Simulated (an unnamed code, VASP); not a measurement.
Two plane-wave programs on Sc2TlSb

```
Sc Tl Sb
1.0
     4.73765    3.77489    0.10766
     4.73234   -3.76820   -0.01752
    -0.05422   -0.09482   -5.78041
Sc Tl Sb
4 2 2
Cartesian
  3.1952 2.4883 -4.7601
  1.3881 1.0344 -1.5051
  7.7975 0.8713 -1.3447
  5.9281 2.2302 -4.1022
  4.6960 -0.1855 0.0074
  4.7095 -0.2247 -2.7403
  5.0001 -2.1359 -4.2075
  4.8090 1.8736 -1.4934
```

The cell was built by a generator and needn't be a form met in nature.

Alike in both runs: task single point; functional r2SCAN; k mesh 3 × 3 × 3; occupations tetrahedron; no spin polarisation; Hubbard terms Sc d U = 6.0 eV.

|  | VASP | unnamed code |
| --- | --- | --- |
| version | VASP 6.6.1 | unnamed code |
| potentials or method | VASP PAW PBE potentials, release 64 (Sc_sv, Tl_d, Sb) | PAW plane waves |
| plane-wave cutoff (eV) | 520 | 500 |
| valence electrons in the cell | 80 | 100 |

```tsv
	VASP	unnamed code	unnamed code less VASP
gap on the k mesh at the Fermi level (eV)	none	none	-
pressure (GPa)	15.4	18.3	+2.91
largest component of the traceless stress (GPa)	12.79	15.96	+3.171
rms of the force components (eV/Å)	2.812	2.587	-0.2246
```

The programs project onto different local orbitals, so the same U acts differently. Atom by atom the forces differ by 0.375 eV/Å (rms over components). A gap of «none» marks a metal or a gap that the smearing closes. The two sets of potentials don't hold the same shells in valence. The unnamed code warned: «band_table_not_solved_further».

Caveats: the k mesh is coarse (spacing up to 0.36 Å⁻¹), so the values aren't converged; the PAW data sets were made with another functional, which shifts forces and pressure a little (VASP); U without spin polarisation on a metal has little footing; the U is typed as a test and isn't derived for this compound; tetrahedron occupations give inexact forces and stress in metals. The runs have no spin-orbit coupling, so splittings on Sb, Tl are missing.
